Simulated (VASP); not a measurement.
All values below come from PBEsol GGA, VASP's PBE PAW potentials (set 64) (plane waves; VASP).

A VASP calculation is set up with these files.

POSCAR:
```
Al
1
    0.0000000000     2.0250000000     2.0250000000
    2.0250000000     0.0000000000     2.0250000000
    2.0250000000     2.0250000000     0.0000000000
Al
1
Direct
  0.0000000000   0.0000000000   0.0000000000
```

KPOINTS:
```
Automatic mesh
0
Gamma
14 14 14
0 0 0
```

INCAR:
```
LREAL=F
GGA=PS   # PBEsol
EDIFFG=-0.01   # ionic stop
EDIFF=1E-6   # SCF stop (eV)
ISIF=3   # ions, shape and volume
IBRION=2   # conjugate gradients
PREC=Accurate
SYSTEM=Al
LCHARG=F
ALGO=Normal
NELM=100
ISMEAR=1
LASPH=T   # aspherical one-centre terms
SIGMA=0.1
LWAVE=F
NSW=60
ENCUT=480   # plane-wave cut-off (eV)
```

POTCAR, in this order: Al (PBE.64 set). Program: vasp_std.

The resulting files:

**OSZICAR**
```
       N       E                     dE             d eps       ncg     rms          rms(c)
DAV:   1    -0.230882375132E+01   -0.23088E+01   -0.80682E+02  1165   0.297E+02
DAV:   2    -0.409323468885E+01   -0.17844E+01   -0.16411E+01  1435   0.284E+01
DAV:   3    -0.411043667725E+01   -0.17202E-01   -0.16954E-01  1360   0.305E+00
DAV:   4    -0.411048671559E+01   -0.50038E-04   -0.50036E-04  1450   0.169E-01
DAV:   5    -0.411048700420E+01   -0.28860E-06   -0.28823E-06  1355   0.107E-02    0.138E+00
DAV:   6    -0.409326022054E+01    0.17227E-01   -0.23398E-03  1260   0.321E-01    0.788E-01
DAV:   7    -0.408163952372E+01    0.11621E-01   -0.63771E-03  1255   0.511E-01    0.165E-01
DAV:   8    -0.408162485262E+01    0.14671E-04   -0.32362E-05  1355   0.588E-02    0.700E-03
DAV:   9    -0.408162411821E+01    0.73441E-06   -0.52720E-07  1255   0.511E-03
   1 F= -.40816241E+01 E0= -.40817609E+01  d E =-.408162E+01
       N       E                     dE             d eps       ncg     rms          rms(c)
DAV:   1    -0.408526489340E+01   -0.36400E-02   -0.56070E-02  1325   0.152E+00    0.208E-01
DAV:   2    -0.408499284785E+01    0.27205E-03   -0.36421E-04  1125   0.162E-01    0.729E-02
DAV:   3    -0.408481752990E+01    0.17532E-03   -0.64520E-05  1335   0.477E-02    0.263E-02
DAV:   4    -0.408480357042E+01    0.13959E-04   -0.77015E-06  1355   0.164E-02    0.161E-02
DAV:   5    -0.408480360768E+01   -0.37265E-07   -0.58745E-08   650   0.255E-03
   2 F= -.40848036E+01 E0= -.40848861E+01  d E =-.317949E-02
       N       E                     dE             d eps       ncg     rms          rms(c)
DAV:   1    -0.408493196880E+01   -0.12840E-03   -0.13229E-03  1330   0.233E-01    0.315E-02
DAV:   2    -0.408492484787E+01    0.71209E-05   -0.86565E-06  1105   0.250E-02    0.113E-02
DAV:   3    -0.408492000937E+01    0.48385E-05   -0.15697E-06  1235   0.741E-03    0.398E-03
DAV:   4    -0.408491948646E+01    0.52291E-06   -0.16180E-07   595   0.243E-03
   3 F= -.40849195E+01 E0= -.40850179E+01  d E =-.329537E-02
```

**OUTCAR**
```
------------------------ aborting loop because EDIFF is reached ----------------------------------------
  FORCE on cell =-STRESS in cart. coord.  units (eV):
  Direction    XX          YY          ZZ          XY          YZ          ZX
  --------------------------------------------------------------------------------------
  Total        0.0004213      0.0004213      0.0004213      0.0000000     -0.0000000     -0.0000000
  in kB        0.0418147      0.0418147      0.0418147      0.0000000     -0.0000000     -0.0000000
  external PRESSURE =       0.0418147 kB  Pullay stress =       0.0000000 kB
  volume of cell :       16.14
      direct lattice vectors                 reciprocal lattice vectors
     0.000000000  2.005960749  2.005960749    -0.249257120  0.249257120  0.249257120
     2.005960749 -0.000000000  2.005960749     0.249257120 -0.249257120  0.249257120
     2.005960749  2.005960749  0.000000000     0.249257120  0.249257120 -0.249257120
 POSITION                                       TOTAL-FORCE (eV/Angst)
 -----------------------------------------------------------------------------------
      0.00000      0.00000      0.00000         0.000000      0.000000      0.000000
 -----------------------------------------------------------------------------------
    total drift:                               -0.000000     -0.000000     -0.000000
  FREE ENERGIE OF THE ION-ELECTRON SYSTEM (eV)
  ---------------------------------------------------
  free  energy   TOTEN  =        -4.0849194865 eV

  energy  without entropy=       -4.0852146517  energy(sigma->0) =       -4.08501787

 reached required accuracy - stopping structural energy minimisation
```
(Selected blocks of OUTCAR.)

File CONTCAR:
```
Al
   1.00000000000000
     0.0000000000000000    2.0059607494386835    2.0059607494386835
     2.0059607494386835   -0.0000000000000000    2.0059607494386835
     2.0059607494386835    2.0059607494386835    0.0000000000000000
  Al
     1
Direct
     0.0000000000000000    0.0000000000000000    0.0000000000000000
```

Energy and stress use the plane-wave basis of the starting cell.

The compound is Al in the fcc structure. This run relaxes it. Symmetry was kept, so distortions that lower it aren't found.
